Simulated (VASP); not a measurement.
# Sn2SeS (P1) in VASP: relaxation of cell and atoms with PBE

Aim: the relaxation of cell and atoms of Sn2SeS with PBE.

Everything below comes from runs of VASP 6.6.1. Logs are shortened: lines on timing, memory, paths and dates and some standing lists are left out, and cuts for length are marked.

## Step 1: The cell of the first run

The typed cell holds 8 atoms: a = 4.202 Å, b = 6.317 Å, c = 8.610 Å, α = 110.35°, β = 89.74°, γ = 90.65°.

## Step 2: Relaxation of cell and atoms, PBE

Contents of INCAR:

```
SYSTEM = Sn2SeS
  ALGO = Normal
  EDIFF = 1E-7
  EDIFFG = -0.025
  ENCUT = 500
  GGA = PE
  GGA_COMPAT = .FALSE.
  IBRION = 2
  ISIF = 3
  ISMEAR = 0
  LASPH = .TRUE.
  LCHARG = .FALSE.
  LREAL = .FALSE.
  LWAVE = .FALSE.
  NELM = 120
  NELMIN = 4
  NSW = 80
  PREC = Accurate
  SIGMA = 0.1
```

Contents of KPOINTS:

```
k-points
0
G
  4 2 2
  0 0 0
```

Contents of POSCAR:

```
Sn2SeS
1.0
    4.2015413134     -0.0095696326     -0.0220938244
   -0.0359319064      2.1747928105      5.9305978729
    0.0191420878     -8.6097804107     -0.0317095649
Sn Se S
4 2 2
Direct
    0.0373048210      0.7226045797      0.1947611510
    0.0621478324      0.7538760831      0.6746147108
    0.4721389357      0.2855882275      0.3266325432
    0.4701012691      0.2702791690      0.8254064314
    0.9954079614      0.2709903227      0.0732418816
    0.0085769206      0.3013204975      0.5684648986
    0.4850902551      0.6899134315      0.4112114004
    0.4692320048      0.7054276891      0.9256669831
```

Potentials or basis: VASP PAW PBE potentials, release 64 (Sn_d, Se, S).

Started as:

```bash
$ cat potpaw_PBE.64/Sn_d/POTCAR potpaw_PBE.64/Se/POTCAR potpaw_PBE.64/S/POTCAR > POTCAR
$ mpirun -np 1 vasp_std > vasp.out
```

OUTCAR:

```text
SYSTEM = Sn2SeS
   EDIFF = 1E-7
   EDIFFG = -0.025
   ENCUT = 500
   GGA = PE
   IBRION = 2
   ISIF = 3
   ISMEAR = 0
   LASPH = .TRUE.
   LREAL = .FALSE.
   NELM = 120
   NELMIN = 4
   NSW = 80
   PREC = Accurate

 ion  position               nearest neighbor table
   1  0.037  0.723  0.195-   5 2.68   7 2.71   8 2.91   7 3.02
   2  0.062  0.754  0.675-   6 2.69   7 2.79   8 2.86   7 3.25   4 3.49
   3  0.472  0.286  0.327-   7 2.40   6 2.82   5 2.95   6 3.05   5 3.07
   4  0.470  0.270  0.825-   8 2.58   5 2.91   6 3.01   5 3.08   6 3.21   2 3.49
   5  0.995  0.271  0.073-   1 2.68   4 2.91   3 2.95   3 3.07   4 3.08
   6  0.009  0.301  0.568-   2 2.69   3 2.82   4 3.01   3 3.05   4 3.21
   7  0.485  0.690  0.411-   3 2.40   1 2.71   2 2.79   1 3.02   2 3.25
   8  0.469  0.705  0.926-   4 2.58   2 2.86   1 2.91

  LATTYP: Found a triclinic cell.
 ALAT       =     6.3168826173
 B/A-ratio  =     1.3819503286
 C/A-ratio  =     0.6651398412
 COS(alpha) =     0.0037976425
 COS(beta)  =     0.0114091422
 COS(gamma) =     0.3806358540

  Lattice vectors:

 A1 = (   0.0359319064,  -2.1747928105,  -5.9305978729)
 A2 = (   0.0167898186,   6.4349876002,  -5.8988883080)
 A3 = (   4.2015413134,  -0.0095696326,  -0.0220938244)

Analysis of symmetry for initial positions (statically):
=====================================================================
 Subroutine PRICEL returns:
 Original cell was already a primitive cell.

 Routine SETGRP: Setting up the symmetry group for a
 triclinic supercell.

 Subroutine GETGRP returns: Found  1 space group operations
 (whereof  1 operations were pure point group operations)
 out of a pool of  2 trial point group operations.

The static configuration has the point symmetry C_1 .

Analysis of symmetry for dynamics (positions and initial velocities):
=====================================================================
 Subroutine PRICEL returns:
 Original cell was already a primitive cell.

 Routine SETGRP: Setting up the symmetry group for a
 triclinic supercell.

 Subroutine GETGRP returns: Found  1 space group operations
 (whereof  1 operations were pure point group operations)
 out of a pool of  2 trial point group operations.

The dynamic configuration has the point symmetry C_1 .

 Subroutine INISYM returns: Found  1 space group operations
 (whereof  1 operations are pure point group operations),
 and found     1 'primitive' translations

----------------------------------------------------------------------------------------

                                     Primitive cell

  volume of cell :     214.2388

  direct lattice vectors                    reciprocal lattice vectors
     4.201541313 -0.009569633 -0.022093824     0.238015660  0.000524577  0.001249707
    -0.035931906  2.174792811  5.930597873     0.000886485 -0.000619898  0.168849756
     0.019142088 -8.609780411 -0.031709565    -0.000040628 -0.116304147  0.042649320

  length of vectors
     4.201610301  6.316882617  8.609860082     0.238019519  0.168853221  0.123877443

  position of ions in fractional coordinates (direct lattice)
     0.037304821  0.722604580  0.194761151
     0.062147832  0.753876083  0.674614711
     0.472138936  0.285588227  0.326632543
     0.470101269  0.270279169  0.825406431
     0.995407961  0.270990323  0.073241882
     0.008576921  0.301320498  0.568464899
     0.485090255  0.689913432  0.411211400
     0.469232005  0.705427689  0.925666983

  ion indices of the primitive-cell ions
   primitive index   ion index
                 1           1
                 2           2
                 3           3
                 4           4
                 5           5
                 6           6
                 7           7
                 8           8

----------------------------------------------------------------------------------------

 KPOINTS: k-points

Automatic generation of k-mesh.
 Grid dimensions read from file:
 generate k-points for:    4    2    2

 Generating k-lattice:

  Cartesian coordinates                     Fractional coordinates (reciprocal lattice)
     0.059503915  0.000131144  0.000312427     0.250000000  0.000000000 -0.000000000
     0.000443243 -0.000309949  0.084424878    -0.000000000  0.500000000 -0.000000000
    -0.000020314 -0.058152074  0.021324660     0.000000000  0.000000000  0.500000000

  Length of vectors
     0.059504880  0.084426610  0.061938721

  Shift w.r.t. Gamma in fractional coordinates (k-lattice)
     0.000000000  0.000000000  0.000000000

 Subroutine IBZKPT returns following result:
 ===========================================

 Found     12 irreducible k-points:

 Following reciprocal coordinates:
            Coordinates               Weight
  0.000000  0.000000  0.000000      1.000000
  0.250000  0.000000  0.000000      2.000000
  0.500000  0.000000  0.000000      1.000000
 -0.000000  0.500000 -0.000000      1.000000
  0.250000  0.500000  0.000000      2.000000
  0.500000  0.500000  0.000000      1.000000
  0.000000  0.000000  0.500000      1.000000
  0.250000  0.000000  0.500000      2.000000
  0.500000  0.000000  0.500000      1.000000
  0.000000  0.500000  0.500000      1.000000
  0.250000  0.500000  0.500000      2.000000
  0.500000  0.500000  0.500000      1.000000
   k-points           NKPTS =     12   k-points in BZ     NKDIM =     12   number of bands    NBANDS=     48
   number of dos      NEDOS =    301   number of ions     NIONS =      8
   total plane-waves  NPLWV =  98304
   dimension x,y,z NGX =    32 NGY =   48 NGZ =   64
   dimension x,y,z NGXF=    64 NGYF=   96 NGZF=  128
   ions per type =               4   2   2
   NGX,Y,Z   is equivalent  to a cutoff of  12.66, 12.63, 12.36 a.u.
   NGXF,Y,Z  is equivalent  to a cutoff of  25.32, 25.27, 24.72 a.u.
 SYSTEM =  Sn2SeS
   PREC   = accura    normal or accurate (medium, high low for compatibility)
   ISTART =      0    job   : 0-new  1-cont  2-samecut
   ICHARG =      2    charge: 1-file 2-atom 10-const
   ISPIN  =      1    spin polarized calculation?
   LNONCOLLINEAR =      F non collinear calculations
   LSORBIT =      F    spin-orbit coupling
   LASPH  =      T    aspherical Exc in radial PAW
   ENCUT  =  500.0 eV  36.75 Ry    6.06 a.u.   7.66 11.52 15.70*2*pi/ulx,y,z
   NELM   =    120;   NELMIN=  4; NELMDL= -5     # of ELM steps
   EDIFF  = 0.1E-06   stopping-criterion for ELM
   LREAL  =      F    real-space projection
   EDIFFG = -.3E-01   stopping-criterion for IOM
   NSW    =     80    number of steps for IOM
   IBRION =      2    ionic relax: 0-MD 1-quasi-New 2-CG
   NFREE  =      1    steps in history (QN), initial steepest desc. (CG)
   ISIF   =      3    stress and relaxation
   ISYM   =      2    0-nonsym 1-usesym 2-fastsym
   POTIM  = 0.5000    time-step for ionic-motion
   TEBEG  =    0.0;   TEEND  =   0.0 temperature during run
   PSTRESS=    0.0 pullay stress
   NELECT =      80.0000    total number of electrons
   NUPDOWN=      -1.0000    fix difference up-down
   EMIN   =  10.00;   EMAX   =-10.00  energy-range for DOS
   EFERMI =   0.00;   METHOD = LEGACY
   ISMEAR =     0;   SIGMA  =   0.10  broadening in eV -4-tet -1-fermi 0-gaus
   EFERMI_NEDOS =   21; number of points for ismear=-14 and -15
   IALGO  =     38    algorithm
   IMIX   =      4    mixing-type and parameters
     AMIX     =   0.40;   BMIX     =  1.00
     AMIX_MAG =   1.60;   BMIX_MAG =  1.00
  volume/ion in A,a.u.               =      26.78       180.72
  Fermi-wavevector in a.u.,A,eV,Ry     =   1.178887  2.227773 18.909027  1.389774
  Thomas-Fermi vector in A             =   2.315208
   LORBIT       =      0    0 simple, 1 ext, 2 COOP (PROOUT), +10 PAW based schemes
   GGA     = PE    functional components
   LHFCALC =     F    Hartree Fock is set to
   AEXX    =    0.0000 exact exchange contribution
   IVDW    =     0    specifies the selected vdW correction
   LEPSILON=     F    determine dielectric tensor
   LRPA    =     F    only Hartree local field effects (RPA)
 conjugate gradient relaxation of ions
 non-spin polarized calculation
 Gauss-broadening in eV      SIGMA  =   0.10
  energy-cutoff  :      500.00
  volume of cell :      214.24
 maximum number of plane-waves:      5463
 NGX is ok and might be reduce to    32
   NGX = 15   NGY = 23   NGZ = 31

--------------------------------------- Ionic step        1  -------------------------------------------

 number of electron      80.0000007 magnetization

 Free energy of the ion-electron system (eV)
  ---------------------------------------------------
  ext. energy  EPLUGINS =         0.00000000
  ---------------------------------------------------
  free energy    TOTEN  =       -33.62384058 eV

  energy without entropy =      -33.62384055  energy(sigma->0) =      -33.62384056

------------------------ aborting loop because EDIFF is reached ----------------------------------------

  FORCE on cell =-STRESS in cart. coord.  units (eV):
  Direction    XX          YY          ZZ          XY          YZ          ZX
  --------------------------------------------------------------------------------------
  -------------------------------------------------------------------------------------
  Total        1.6832296     -0.0101506      6.0219864      0.4083902      0.1857399      0.4179639
  in kB       12.5879747     -0.0759110     45.0352186      3.0541320      1.3890496      3.1257290
  external PRESSURE =      19.1824275 kB  Pullay stress =       0.0000000 kB
[... 107 lines left out ...]
  FREE ENERGIE OF THE ION-ELECTRON SYSTEM (eV)
  ---------------------------------------------------
  free  energy   TOTEN  =       -33.8419325736 eV

  energy  without entropy=      -33.8419278416  energy(sigma->0) =      -33.84193021

[... ionic steps 4 to 23 ...]

--------------------------------------- Ionic step       24  -------------------------------------------

 number of electron      80.0000010 magnetization

------------------------ aborting loop because EDIFF is reached ----------------------------------------

  FORCE on cell =-STRESS in cart. coord.  units (eV):
  Direction    XX          YY          ZZ          XY          YZ          ZX
  --------------------------------------------------------------------------------------
  -------------------------------------------------------------------------------------
  Total        0.0538820      0.1016232      0.0251704     -0.0399771     -0.0042394      0.0119956
  in kB        0.3922662      0.7398265      0.1832430     -0.2910371     -0.0308631      0.0873294
  external PRESSURE =       0.4384452 kB  Pullay stress =       0.0000000 kB
[... 69 lines left out ...]
  energy  without entropy=      -34.0719292296  energy(sigma->0) =      -34.07192923

--------------------------------------- Ionic step       26  -------------------------------------------

 number of electron      80.0000010 magnetization

 Free energy of the ion-electron system (eV)
  ---------------------------------------------------
  ext. energy  EPLUGINS =         0.00000000
  ---------------------------------------------------
  free energy    TOTEN  =       -34.07218169 eV

  energy without entropy =      -34.07218168  energy(sigma->0) =      -34.07218168

 E-fermi :   5.2433     XC(G=0):  -9.3723

 val. band max:        4.8691466666   @ k =   0.5000   0.0000   0.0000
 cond. band min:       5.6174595296   @ k =  -0.0000   0.5000  -0.0000
 fundamental gap:      0.7483128630
 Fermi energy:         5.2432957776

 k-point     1 :       0.0000    0.0000    0.0000
  band No.  band energies     occupation
      1     -16.3305      2.00000
      2     -16.3288      2.00000
      3     -16.3186      2.00000
      4     -16.3144      2.00000
      5     -16.3039      2.00000
      6     -16.2990      2.00000
[... 636 lines left out ...]
  FREE ENERGIE OF THE ION-ELECTRON SYSTEM (eV)
  ---------------------------------------------------
  free  energy   TOTEN  =       -34.0721816871 eV

  energy  without entropy=      -34.0721816812  energy(sigma->0) =      -34.07218168

 reached required accuracy - stopping structural energy minimisation
```

It took 47 min on 1 thread of Oxide Virtual Turin-like, shared host; peak memory 0.33 GiB.

Results:

```yaml
Free_energy: -34.0722 eV
Relaxed_volume: 27.52 Å³/atom
Relaxed_cell: a = 4.393 Å, b = 6.452 Å, c = 8.343 Å, α = 111.41°, β = 89.90°, γ = 90.80°
Space_group_after_relaxing_to_0.1_Å: P1 (No. 1)
Energy_gained_by_relaxing: 56.0 meV/atom
Ionic_steps: 26
Pressure_after_relaxing: 0.0 GPa
Largest_force_after_relaxing: 0.020 eV/Å
Band_gap_on_the_k_mesh: 0.75 eV (least direct gap 1.01 eV)
```

Forces in eV/Å, atoms in the order of the input:
```
Sn   0.002 -0.011  0.000
Sn  -0.004 -0.009 -0.001
Sn   0.006  0.008  0.003
Sn  -0.011  0.017  0.000
Se   0.002 -0.008 -0.009
Se   0.009  0.010 -0.004
S   -0.009  0.001  0.001
S    0.006 -0.009  0.010
```

The path:
| step | energy change (eV) | largest force (eV/Å) | pressure (GPa) | volume (Å³) |
| --- | --- | --- | --- | --- |
| 1 | 0.0000 | 1.8706 | 1.92 | 214.24 |
| 2 | -0.2067 | 0.5219 | -1.48 | 224.26 |
| 3 | -0.2181 | 0.5174 | -0.91 | 222.12 |
| 4 | -0.2811 | 0.3161 | -0.16 | 218.75 |
| 5 | -0.2985 | 0.2842 | 0.57 | 215.83 |
| 6 | -0.3238 | 0.2769 | 0.07 | 217.61 |
| 7 | -0.3347 | 0.3616 | -0.48 | 219.80 |
| 8 | -0.3588 | 0.2539 | -0.11 | 218.31 |
| 9 | -0.3731 | 0.2650 | 0.52 | 216.10 |
| 10 | -0.3908 | 0.2019 | 0.15 | 217.65 |
| 11 | -0.3958 | 0.2372 | -0.15 | 219.07 |
| 12 | -0.4108 | 0.1931 | -0.03 | 219.04 |
| 13 | -0.4219 | 0.1635 | 0.21 | 218.98 |
| 14 | -0.4320 | 0.1223 | -0.19 | 220.89 |
| 15 | -0.4337 | 0.1191 | -0.41 | 222.05 |
| 16 | -0.4403 | 0.0966 | -0.15 | 221.29 |
| 17 | -0.4419 | 0.1085 | 0.06 | 220.73 |
| 18 | -0.4441 | 0.0693 | 0.02 | 220.86 |
| 19 | -0.4457 | 0.0655 | -0.05 | 221.10 |
| 20 | -0.4466 | 0.0542 | 0.00 | 220.84 |
| 21 | -0.4469 | 0.0571 | 0.04 | 220.61 |
| 22 | -0.4476 | 0.0263 | -0.04 | 220.73 |
| 23 | -0.4477 | 0.0294 | -0.09 | 220.80 |
| 24 | -0.4481 | 0.0273 | 0.04 | 220.08 |
| 25 | -0.4481 | 0.0269 | 0.03 | 220.18 |
| 26 | -0.4483 | 0.0199 | 0.01 | 220.16 |

Final structure:
```yaml
crystal:
  lattice:
    - [4.39318, -0.00310, -0.03060]
    - [-0.04583, 2.21932, 6.05818]
    - [0.00692, -8.34125, -0.18774]
  atoms:
    - { symbol: Sn, position: [0.06648, 0.75008, 0.19688] }
    - { symbol: Sn, position: [0.06675, 0.74982, 0.69678] }
    - { symbol: Sn, position: [0.51908, 0.26163, 0.30725] }
    - { symbol: Sn, position: [0.52029, 0.26104, 0.80735] }
    - { symbol: Se, position: [0.95498, 0.29558, 0.06747] }
    - { symbol: Se, position: [0.95446, 0.29520, 0.56752] }
    - { symbol: S, position: [0.45948, 0.69371, 0.42856] }
    - { symbol: S, position: [0.45848, 0.69295, 0.92818] }
```

Levels at points of the mesh, in eV from the valence-band top:
```
           k point  band 37  band 38  band 39  band 40  band 41  band 42  band 43  band 44
(0.00, 0.00, 0.00)    -1.67    -0.97    -0.53    -0.20     1.33     1.78     2.00     2.72
(0.50, 0.00, 0.00)    -1.57    -1.10    -0.48     0.00     1.28     1.33     2.30     2.48
(0.00, 0.50, 0.00)    -1.45    -0.96    -0.33    -0.26     0.75     1.41     1.78     2.05
(0.50, 0.50, 0.00)    -1.50    -1.50    -1.00    -0.46     1.78     1.90     2.55     2.65
(0.00, 0.00, 0.50)    -0.97    -0.96    -0.50    -0.49     1.81     1.81     2.85     2.86
(0.50, 0.00, 0.50)    -1.72    -1.72    -1.46    -1.45     2.82     2.83     3.23     3.24
(0.00, 0.50, 0.50)    -0.94    -0.94    -0.80    -0.80     1.75     1.75     2.32     2.33
(0.50, 0.50, 0.50)    -1.17    -1.17    -0.95    -0.94     1.82     1.82     2.28     2.28
```

Caveat: the k points lie up to 0.52 Å⁻¹ apart in the final cell; semilocal functionals underestimate gaps, and a narrow one can read as zero; spin-orbit coupling is left out, which moves the levels of the heavy elements.
